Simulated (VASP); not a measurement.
Here is a VASP 6.6.1 calculation.

Contents of INCAR:

```
ALGO = Normal
EDIFF = 1E-6
ENCUT = 520
GGA = PS
ISIF = 2
ISMEAR = 0
LASPH = True
LCHARG = False
LREAL = False
LWAVE = False
NBANDS = 16
NELM = 100
PREC = Accurate
SIGMA = 0.05
```

File KPOINTS:

```
k-points
0
Gamma
  8 8 8
```

POSCAR

```
AcTe
1.0
    0.0000000000      3.7294709470      3.7294709470
    3.7294709470      0.0000000000      3.7294709470
    3.7294709470      3.7294709470      0.0000000000
Ac Te
1 1
Direct
    0.0000000000      0.0000000000      0.0000000000
    0.2500000000      0.2500000000      0.2500000000
```

Potentials or basis: VASP PAW PBE potentials, release 64 (Ac, Te).

Command:

```bash
$ cat potpaw_PBE.64/Ac/POTCAR potpaw_PBE.64/Te/POTCAR > POTCAR
$ mpirun -np 1 vasp_std > vasp.out
```

**Question.** Predict the pressure.

**Answer.** -1.1 GPa.

**Question.** What does it give for the band gap on the k mesh?

**Answer.** None (metal or under the smearing width).

Caveat: the PAW data sets were made with another functional, which shifts forces and pressure a little; spin-orbit coupling is left out, which moves the levels of the heavy elements.

The PBEsol single point behind this (2 atoms in its input) needed 34 s on one MPI rank of AMD EPYC 9R45 (Zen 5). The host was shared with other jobs, which can slow a run.
